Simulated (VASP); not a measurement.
Calculation: PBE GGA, VASP's PBE PAW potentials (set 64) (plane waves; VASP 6.6.1).

The input files of a VASP run:

### KPOINTS
```
Automatic
0
gamma
 6 6 6
0 0 0
```

POSCAR:
```
MnS
1
    5.2200000000     2.6100000000     2.6100000000
    2.6100000000     5.2200000000     2.6100000000
    2.6100000000     2.6100000000     5.2200000000
Mn S
2 2
Direct
  0.0000000000   0.0000000000   0.0000000000
  0.5000000000   0.5000000000   0.5000000000
  0.2500000000   0.2500000000   0.2500000000
  0.7500000000   0.7500000000   0.7500000000
```

### INCAR
```
SYSTEM = MnS
PREC = Accurate; ENCUT = 400; LREAL = F
LASPH = T
EDIFF = 1E-6; NELM = 100; ALGO = Normal
LMAXMIX = 4
ISMEAR = 0; SIGMA = 0.05
GGA = PE
MAGMOM = 2*5.0 2*0.0
ISPIN = 2
ISIF = 2
LWAVE = F; LCHARG = F; LORBIT = 10
```

POTCAR, in this order: Mn_pv S (PBE.64 set). Program: vasp_std.

The resulting files:

### OUTCAR
```
 ion  position               nearest neighbor table
   1  0.000  0.000  0.000-   4 2.61   4 2.61   4 2.61   3 2.61   3 2.61   3 2.61
   2  0.500  0.500  0.500-   3 2.61   3 2.61   3 2.61   4 2.61   4 2.61   4 2.61
   3  0.250  0.250  0.250-   1 2.61   1 2.61   1 2.61   2 2.61   2 2.61   2 2.61
   4  0.750  0.750  0.750-   2 2.61   2 2.61   2 2.61   1 2.61   1 2.61   1 2.61
  LATTYP: Found a trigonal (rhomboedric) cell.
 ALAT       =     6.3931682287
 COS(alpha) =     0.8333333333
 Subroutine PRICEL returns following result:
  LATTYP: Found a face centered cubic cell.
 ALAT       =     5.2200000000
 Subroutine GETGRP returns: Found 12 space group operations
The static configuration has the point symmetry D_3d.
The dynamic configuration has the point symmetry D_3d.
The overall configuration has the point symmetry D_3d.
 Subroutine INISYM returns: Found 12 space group operations
 Subroutine IBZKPT returns following result:
 Found     32 irreducible k-points:

 Following reciprocal coordinates:
            Coordinates               Weight
  0.000000  0.000000  0.000000      1.000000
  0.166667 -0.000000 -0.000000      6.000000
  0.333333 -0.000000 -0.000000      6.000000
  0.500000  0.000000  0.000000      3.000000
  0.166667  0.166667  0.000000      6.000000
  0.333333  0.166667 -0.000000     12.000000
  0.500000  0.166667  0.000000     12.000000
 -0.333333  0.166667  0.000000     12.000000
 -0.166667  0.166667  0.000000      6.000000
  0.333333  0.333333  0.000000      6.000000
  0.500000  0.333333 -0.000000     12.000000
 -0.333333  0.333333  0.000000      6.000000
  0.500000  0.500000  0.000000      3.000000
  0.166667  0.166667  0.166667      2.000000
  0.333333  0.166667  0.166667      6.000000
  0.500000  0.166667  0.166667      6.000000
 -0.333333  0.166667  0.166667      6.000000
 -0.166667  0.166667  0.166667      6.000000
  0.333333  0.333333  0.166667      6.000000
...
```

**OSZICAR**
```
       N       E                     dE             d eps       ncg     rms          rms(c)
DAV:   1     0.324835083874E+03    0.32484E+03   -0.18557E+04  3968   0.123E+03
DAV:   2    -0.626744597419E+01   -0.33110E+03   -0.31398E+03  3664   0.361E+02
DAV:   3    -0.297854754610E+02   -0.23518E+02   -0.23000E+02  4128   0.101E+02
DAV:   4    -0.303911104089E+02   -0.60563E+00   -0.60342E+00  4096   0.161E+01
DAV:   5    -0.304028356741E+02   -0.11725E-01   -0.11719E-01  4192   0.251E+00    0.166E+01
DAV:   6    -0.279324010223E+02    0.24704E+01   -0.13832E+01  4096   0.345E+01    0.131E+01
DAV:   7    -0.281247054445E+02   -0.19230E+00   -0.16905E+00  3836   0.117E+01    0.803E+00
DAV:   8    -0.281318403960E+02   -0.71350E-02   -0.10954E-01  4036   0.237E+00    0.424E+00
DAV:   9    -0.281231518895E+02    0.86885E-02   -0.21735E-02  3848   0.146E+00    0.687E-01
DAV:  10    -0.281266071319E+02   -0.34552E-02   -0.58925E-03  3896   0.507E-01    0.214E-01
DAV:  11    -0.281265534196E+02    0.53712E-04   -0.48437E-04  3968   0.135E-01    0.151E-01
DAV:  12    -0.281266101977E+02   -0.56778E-04   -0.68580E-05  4000   0.544E-02    0.123E-01
DAV:  13    -0.281266463010E+02   -0.36103E-04   -0.20197E-05  3852   0.273E-02    0.676E-02
DAV:  14    -0.281266578965E+02   -0.11595E-04   -0.14412E-05  3828   0.303E-02    0.678E-03
DAV:  15    -0.281266595955E+02   -0.16990E-05   -0.70058E-07  2384   0.713E-03    0.256E-03
DAV:  16    -0.281266595028E+02    0.92698E-07   -0.14830E-07  2080   0.273E-03
   1 F= -.28126660E+02 E0= -.28125557E+02  d E =-.220475E-02  mag=     9.4696
```

### OUTCAR
```
------------------------ aborting loop because EDIFF is reached ----------------------------------------
  FORCE on cell =-STRESS in cart. coord.  units (eV):
  Direction    XX          YY          ZZ          XY          YZ          ZX
  --------------------------------------------------------------------------------------
  Total       -1.6252912     -1.6252912     -1.6252912      0.0015540      0.0015540      0.0015540
  in kB      -36.6151034    -36.6151034    -36.6151034      0.0350089      0.0350089      0.0350089
  external PRESSURE =     -36.6151034 kB  Pullay stress =       0.0000000 kB
  volume of cell :       71.12
      direct lattice vectors                 reciprocal lattice vectors
     5.220000000  2.610000000  2.610000000     0.287356322 -0.095785441 -0.095785441
     2.610000000  5.220000000  2.610000000    -0.095785441  0.287356322 -0.095785441
     2.610000000  2.610000000  5.220000000    -0.095785441 -0.095785441  0.287356322
 POSITION                                       TOTAL-FORCE (eV/Angst)
 -----------------------------------------------------------------------------------
      0.00000      0.00000      0.00000        -0.000000     -0.000000     -0.000000
      5.22000      5.22000      5.22000        -0.000000     -0.000000     -0.000000
      2.61000      2.61000      2.61000         0.000000     -0.000000     -0.000000
      7.83000      7.83000      7.83000        -0.000000      0.000000      0.000000
 -----------------------------------------------------------------------------------
    total drift:                                0.000000     -0.000000     -0.000000
  FREE ENERGIE OF THE ION-ELECTRON SYSTEM (eV)
  ---------------------------------------------------
  free  energy   TOTEN  =       -28.1266595028 eV

  energy  without entropy=      -28.1244547545  energy(sigma->0) =      -28.12555713

 total charge

# of ion       s       p       d       tot
------------------------------------------
    1        0.214   6.161   4.924  11.299
    2        0.214   6.161   4.924  11.299
    3        1.327   2.399   0.000   3.726
    4        1.327   2.399   0.000   3.726
--------------------------------------------------
tot          3.083  17.119   9.849  30.051

 magnetization (x)

# of ion       s       p       d       tot
------------------------------------------
    1        0.051   0.039   4.182   4.272
    2        0.051   0.039   4.182   4.272
    3        0.026   0.083   0.000   0.109
    4        0.026   0.083   0.000   0.109
--------------------------------------------------
tot          0.155   0.243   8.365   8.763
```
(Selected blocks of OUTCAR.)

The moments were started parallel, and other spin orders were not tried in this run.

The compound is MnS in the rock salt structure, in the two-formula cell that can hold AFM-II order. This run ended ferromagnetic, with both Mn moments parallel, whereas real rock salt MnS orders antiferromagnetically. The cell was not relaxed at this level. The k-mesh is coarse (spacing up to 0.33 per Å, 2π included), so the numbers may not be converged in it. The run is one of a series of settings (MAGMOM = 5.0 5.0 0.0 0.0 against the base run), some of them coarse on purpose.
